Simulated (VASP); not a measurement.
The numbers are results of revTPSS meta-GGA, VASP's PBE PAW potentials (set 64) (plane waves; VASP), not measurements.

The input files of a VASP run:

File POSCAR:
```
Mg3Sb2
1.0
  2.3104732028  -4.0018571388   0.0000000000
  2.3104732028   4.0018571388   0.0000000000
  0.0000000000   0.0000000000   7.2777969903
Mg Sb
3 2
Cart
  4.6209464056   0.0000000000   0.0000000000
  2.3104732028   1.3339550475   4.6104023064
  2.3104732028  -1.3339550475   2.6673946839
  2.3104732028   1.3339550475   1.6366547252
  2.3104732028  -1.3339550475   5.6411422651
```

**INCAR**
```
SYSTEM=Mg3Sb2
PREC=Accurate; ENCUT=520; LREAL=.False.
LASPH=.True.
EDIFF=1E-7; NELM=100; ALGO=Normal
LMAXMIX=4; LMIXTAU=.True.
ISMEAR=0; SIGMA=0.05
METAGGA=RTPSS
IBRION=2; NSW=30; ISIF=4
EDIFFG=-0.01
LWAVE=.False.; LCHARG=.False.
```

### KPOINTS
```
K-points
0
gamma
 6 6 3
```

POTCAR, in this order: Mg Sb (PBE.64 set). Program: vasp_std.

What VASP printed:

### OUTCAR
```
 ion  position               nearest neighbor table
   1  0.000  0.000  0.000-   4 3.13   5 3.13   5 3.13   4 3.13   5 3.13   4 3.13
   2  0.333  0.667  0.633-   5 2.86   5 2.86   5 2.86   4 2.97   3 3.30   3 3.30   3 3.30
   3  0.667  0.333  0.367-   4 2.86   4 2.86   4 2.86   5 2.97   2 3.30   2 3.30   2 3.30
   4  0.333  0.667  0.225-   3 2.86   3 2.86   3 2.86   2 2.97   1 3.13   1 3.13   1 3.13
   5  0.667  0.333  0.775-   2 2.86   2 2.86   2 2.86   3 2.97   1 3.13   1 3.13   1 3.13
  LATTYP: Found a hexagonal cell.
 ALAT       =     4.6209465459
 C/A-ratio  =     1.5749580563
 Subroutine PRICEL returns:
 Original cell was already a primitive cell.
 Subroutine GETGRP returns: Found 12 space group operations
The static configuration has the point symmetry D_3d.
The dynamic configuration has the point symmetry D_3d.
 Subroutine INISYM returns: Found 12 space group operations
 Subroutine IBZKPT returns following result:
 Found     17 irreducible k-points:

 Following reciprocal coordinates:
            Coordinates               Weight
  0.000000  0.000000  0.000000      1.000000
  0.166667  0.000000  0.000000      6.000000
  0.333333  0.000000  0.000000      6.000000
  0.500000  0.000000  0.000000      3.000000
  0.166667  0.166667  0.000000      6.000000
  0.333333  0.166667  0.000000     12.000000
  0.333333  0.333333  0.000000      2.000000
  0.000000  0.000000  0.333333      2.000000
  0.166667  0.000000  0.333333      6.000000
  0.000000  0.166667  0.333333      6.000000
  0.333333  0.000000  0.333333      6.000000
  0.000000  0.333333  0.333333      6.000000
  0.500000  0.000000  0.333333      6.000000
  0.166667  0.166667  0.333333     12.000000
  0.333333  0.166667  0.333333     12.000000
 -0.166667  0.500000  0.333333     12.000000
  0.333333  0.333333  0.333333      4.000000
   k-points           NKPTS =     17   k-points in BZ     NKDIM =     17   number of bands    NBANDS=     12
   number of dos      NEDOS =    301   number of ions     NIONS =      5
   total plane-waves  NPLWV =  69984
   dimension x,y,z NGX =    36 NGY =   36 NGZ =   54
   dimension x,y,z NGXF=    72 NGYF=   72 NGZF=  108
   ions per type =               3   2
   PREC   = accura    normal or accurate (medium, high low for compatibility)
   ISTART =      0    job   : 0-new  1-cont  2-samecut
   ICHARG =      2    charge: 1-file 2-atom 10-const
   ISPIN  =      1    spin polarized calculation?
   LNONCOLLINEAR =      F non collinear calculations
   LSORBIT =      F    spin-orbit coupling
   INIWAV =      1    electr: 0-lowe 1-rand  2-diag
   ENCUT  =  520.0 eV  38.22 Ry    6.18 a.u.   8.59  8.59 13.53*2*pi/ulx,y,z
   NELM   =    100;   NELMIN=  2; NELMDL= -5     # of ELM steps
   EDIFF  = 0.1E-06   stopping-criterion for ELM
   LREAL  =      F    real-space projection
   NLSPLINE    = F    spline interpolate recip. space projectors
   LMAXMIX     =    4 max onsite mixed and CHGCAR
   VOSKOWN=      0    Vosko Wilk Nusair interpolation
   EDIFFG = -.1E-01   stopping-criterion for IOM
   NSW    =     30    number of steps for IOM
   NBLOCK =      1;   KBLOCK =     30    inner block; outer block
   IBRION =      2    ionic relax: 0-MD 1-quasi-New 2-CG
   NFREE  =      1    steps in history (QN), initial steepest desc. (CG)
   ISIF   =      4    stress and relaxation
   ISYM   =      2    0-nonsym 1-usesym 2-fastsym
   TEIN   =    0.0    initial temperature
   TEBEG  =    0.0;   TEEND  =   0.0 temperature during run
   SMASS  =  -3.00    Nose mass-parameter (am)
   PSTRESS=    0.0 pullay stress
   NELECT =      16.0000    total number of electrons
   EFERMI =   0.00;   METHOD = LEGACY
   ISMEAR =     0;   SIGMA  =   0.05  broadening in eV -4-tet -1-fermi 0-gaus
   IALGO  =     38    algorithm
   LDIAG  =      T    sub-space diagonalisation (order eigenvalues)
   IMIX   =      4    mixing-type and parameters
     AMIX     =   0.40;   BMIX     =  1.00
...
```

File OSZICAR:
```
       N       E                     dE             d eps       ncg     rms          rms(c)
DAV:   1     0.112226793706E+03    0.11223E+03   -0.57197E+03   408   0.120E+03
DAV:   2     0.310710469762E+02   -0.81156E+02   -0.73893E+02   532   0.235E+02
DAV:   3     0.221484981042E+02   -0.89225E+01   -0.83750E+01   644   0.864E+01
DAV:   4     0.217772657295E+02   -0.37123E+00   -0.36869E+00   592   0.203E+01
DAV:   5     0.217669937277E+02   -0.10272E-01   -0.10234E-01   628   0.385E+00    0.425E+00
DAV:   6     0.191915711487E+02   -0.25754E+01   -0.13009E+01   408   0.489E+01    0.332E+00
DAV:   7     0.181415801199E+02   -0.10500E+01   -0.18920E+00   424   0.148E+01    0.929E-01
DAV:   8     0.181950616485E+02    0.53482E-01   -0.45721E-01   424   0.778E+00    0.110E+00
DAV:   9     0.181241800973E+02   -0.70882E-01   -0.37306E-01   420   0.764E+00    0.150E-01
DAV:  10     0.180314776017E+02   -0.92702E-01   -0.73487E-02   432   0.326E+00    0.114E-01
DAV:  11     0.180320041079E+02    0.52651E-03   -0.21061E-03   516   0.373E-01    0.976E-02
DAV:  12     0.180317700417E+02   -0.23407E-03   -0.19453E-03   432   0.429E-01    0.178E-02
DAV:  13     0.180314704019E+02   -0.29964E-03   -0.17952E-04   440   0.186E-01    0.114E-02
DAV:  14     0.180314876384E+02    0.17237E-04   -0.52508E-05   468   0.799E-02    0.670E-03
DAV:  15     0.180314427710E+02   -0.44867E-04   -0.54391E-05   432   0.112E-01    0.399E-03
DAV:  16     0.180314418850E+02   -0.88599E-06   -0.77895E-06   448   0.440E-02    0.222E-03
DAV:  17     0.180314406383E+02   -0.12467E-05   -0.48898E-06   440   0.353E-02    0.107E-03
DAV:  18     0.180314390055E+02   -0.16328E-05   -0.39147E-07   476   0.981E-03    0.491E-04
DAV:  19     0.180314388866E+02   -0.11892E-06   -0.56961E-08   268   0.280E-03    0.524E-04
DAV:  20     0.180314387574E+02   -0.12921E-06   -0.38523E-08   264   0.256E-03    0.773E-05
DAV:  21     0.180314387620E+02    0.45986E-08   -0.39226E-09   252   0.581E-04
   1 F= 0.18031439E+02 E0= 0.18031439E+02  d E =0.180314E+02
       N       E                     dE             d eps       ncg     rms          rms(c)
DAV:   1     0.180308726542E+02   -0.56610E-03   -0.95482E-03   444   0.616E-01    0.281E-02
DAV:   2     0.180308352087E+02   -0.37445E-04   -0.40845E-04   484   0.130E-01    0.155E-02
DAV:   3     0.180308438013E+02    0.85926E-05   -0.45598E-05   488   0.430E-02    0.427E-03
DAV:   4     0.180308439409E+02    0.13957E-06   -0.61631E-06   452   0.170E-02    0.209E-03
DAV:   5     0.180308435699E+02   -0.37099E-06   -0.10314E-06   460   0.100E-02    0.148E-03
DAV:   6     0.180308434521E+02   -0.11787E-06   -0.12824E-07   304   0.420E-03    0.589E-04
DAV:   7     0.180308434408E+02   -0.11227E-07   -0.60327E-08   244   0.270E-03
   2 F= 0.18030843E+02 E0= 0.18030844E+02  d E =-.595321E-03
       N       E                     dE             d eps       ncg     rms          rms(c)
DAV:   1     0.180303707771E+02   -0.47267E-03   -0.27498E-02   444   0.104E+00    0.479E-02
DAV:   2     0.180302655316E+02   -0.10525E-03   -0.11791E-03   476   0.220E-01    0.263E-02
DAV:   3     0.180302920385E+02    0.26507E-04   -0.13182E-04   492   0.731E-02    0.730E-03
DAV:   4     0.180302928057E+02    0.76712E-06   -0.18010E-05   444   0.291E-02    0.352E-03
DAV:   5     0.180302918560E+02   -0.94964E-06   -0.30678E-06   460   0.173E-02    0.250E-03
DAV:   6     0.180302914789E+02   -0.37707E-06   -0.39118E-07   444   0.717E-03    0.106E-03
DAV:   7     0.180302914859E+02    0.69361E-08   -0.18604E-07   328   0.486E-03
   3 F= 0.18030291E+02 E0= 0.18030292E+02  d E =-.114728E-02
       N       E                     dE             d eps       ncg     rms          rms(c)
DAV:   1     0.180302485936E+02   -0.42885E-04   -0.53437E-03   444   0.460E-01    0.211E-02
DAV:   2     0.180302277963E+02   -0.20797E-04   -0.23002E-04   476   0.971E-02    0.116E-02
DAV:   3     0.180302325498E+02    0.47536E-05   -0.26123E-05   492   0.326E-02    0.320E-03
DAV:   4     0.180302325663E+02    0.16492E-07   -0.35471E-06   444   0.130E-02    0.156E-03
DAV:   5     0.180302323347E+02   -0.23167E-06   -0.61591E-07   456   0.771E-03    0.112E-03
DAV:   6     0.180302322628E+02   -0.71839E-07   -0.76441E-08   252   0.322E-03
   4 F= 0.18030232E+02 E0= 0.18030232E+02  d E =-.120650E-02
       N       E                     dE             d eps       ncg     rms          rms(c)
DAV:   1     0.180301747765E+02   -0.57558E-04   -0.16842E-03   464   0.252E-01    0.151E-02
DAV:   2     0.180301782981E+02    0.35216E-05   -0.88504E-05   452   0.641E-02    0.874E-03
DAV:   3     0.180301831162E+02    0.48181E-05   -0.19237E-05   488   0.264E-02    0.210E-03
DAV:   4     0.180301830240E+02   -0.92178E-07   -0.21185E-06   452   0.119E-02    0.978E-04
DAV:   5     0.180301829742E+02   -0.49776E-07   -0.75171E-07   464   0.813E-03
   5 F= 0.18030183E+02 E0= 0.18030183E+02  d E =-.492886E-04
```

### OUTCAR
```
------------------------ aborting loop because EDIFF is reached ----------------------------------------
  FORCE on cell =-STRESS in cart. coord.  units (eV):
  Direction    XX          YY          ZZ          XY          YZ          ZX
  --------------------------------------------------------------------------------------
  Total       -1.0384256     -1.0384257     -1.0515113      0.0000000     -0.0000000      0.0000000
  in kB      -12.3621365    -12.3621374    -12.5179178      0.0000000     -0.0000000      0.0000000
  external PRESSURE =     -12.4140639 kB  Pullay stress =       0.0000000 kB
  volume of cell :      134.58
      direct lattice vectors                 reciprocal lattice vectors
     2.306764530 -3.995433511  0.000000000     0.216753810 -0.125142866  0.000000000
     2.306764530  3.995433511 -0.000000000     0.216753810  0.125142866 -0.000000000
     0.000000000  0.000000000  7.301217417     0.000000000  0.000000000  0.136963460
 POSITION                                       TOTAL-FORCE (eV/Angst)
 -----------------------------------------------------------------------------------
      0.00000      0.00000      7.30122        -0.000000      0.000000      0.000000
      2.30676      1.33181      4.62283        -0.000000     -0.000000     -0.004828
      2.30676     -1.33181      2.67839        -0.000000      0.000000      0.004828
      2.30676      1.33181      1.65495        -0.000000      0.000000      0.001420
      2.30676     -1.33181      5.64627         0.000000     -0.000000     -0.001420
 -----------------------------------------------------------------------------------
    total drift:                                0.000000      0.000000      0.000000
  FREE ENERGIE OF THE ION-ELECTRON SYSTEM (eV)
  ---------------------------------------------------
  free  energy   TOTEN  =        18.0301829742 eV

  energy  without entropy=       18.0301831084  energy(sigma->0) =       18.03018304

 reached required accuracy - stopping structural energy minimisation
```
(Selected blocks of OUTCAR.)

CONTCAR:
```
Mg3Sb2
   1.00000000000000
     2.3067645295660357   -3.9954335107135797    0.0000000000000000
     2.3067645295660357    3.9954335107135797   -0.0000000000000000
     0.0000000000000000    0.0000000000000000    7.3012174169122304
  Mg              Sb
     3     2
Direct
     0.0000000000000000    0.0000000000000000    1.0000000000000000
     0.3333330000000032    0.6666669999999968    0.6331586116023782
     0.6666669999999968    0.3333330000000032    0.3668413883976219
     0.3333330000000032    0.6666669999999968    0.2266676381171298
     0.6666669999999968    0.3333330000000032    0.7733323618828704
```

The compound is Mg3Sb2 in the a-la2o3 structure. This cell is one point of a volume scan, at 1.03 of the reference volume. Symmetry was kept, so distortions that lower it aren't found.
